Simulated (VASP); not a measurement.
A VASP calculation is set up with these files.

### POSCAR
```
CdCl2
1
    1.9274433681     1.1128103207     5.9131348159
   -1.9274433681     1.1128103207     5.9131348159
   -0.0000000000    -2.2256196736     5.9131348217
Cd Cl
1 2
Direct
  0.0000000000   0.0000000000   0.0000000000
  0.7474265359   0.7474265359   0.7474265359
  0.2525734641   0.2525734641   0.2525734641
```

### KPOINTS
```
Automatic mesh
0
Gamma
6 6 6
0 0 0
```

**INCAR**
```
# general
SYSTEM =CdCl2
PREC   =Accurate
ENCUT  =400
LREAL  =F
LASPH  =T

# electronic loop
EDIFF  =1E-6
NELM   =100
ALGO   =Normal
LMAXMIX=4
LMIXTAU=T

# smearing
ISMEAR =0
SIGMA  =0.05

# functional
METAGGA=R2SCAN

# ions
IBRION =2
NSW    =60
ISIF   =3
EDIFFG =-0.02

# output
LWAVE  =F
LCHARG =F
```

POTCAR, in this order: Cd Cl (PBE.64 set). Program: vasp_std.

**Question.** Translate this r2SCAN calculation to the unnamed code.

**Answer.** One equivalent input (not run):
Unnamed-code input:
```yaml
crystal:
  lattice:
    - [1.9274434, 1.1128103, 5.9131348]
    - [-1.9274434, 1.1128103, 5.9131348]
    - [0.0000000, -2.2256197, 5.9131348]
  atoms:
    - { symbol: Cd, position: [0.0000000, 0.0000000, 0.0000000] }
    - { symbol: Cl, position: [0.7474265, 0.7474265, 0.7474265] }
    - { symbol: Cl, position: [0.2525735, 0.2525735, 0.2525735] }
kpoints:
  mp_grid: { grid: [6, 6, 6] }
hamiltonian:
  xc: r2scan
  pseudopotentials: { kind: paw }
scf:
  occupations: { method: gaussian, width: 0.05 }
  max_iter: 100
relax:
  max_steps: 60
  f_tol: 0.02
  cell: {}
output: { forces: true, stress: true, eigenvalues: true }
```
Limits of the translation: each code has its own PAW files, so the cut-off isn't converted (ENCUT is set for VASP's; basis.ecutwfc is left out, and the unnamed code then takes the one that its files recommend); the unnamed code stops its SCF on the density residual and VASP on the energy change (EDIFF).

The structure comes from a computed database's CdCl2 entry (R-3m); how it stands against other phases isn't given here. It was relaxed first. The start is the result of an earlier pass.
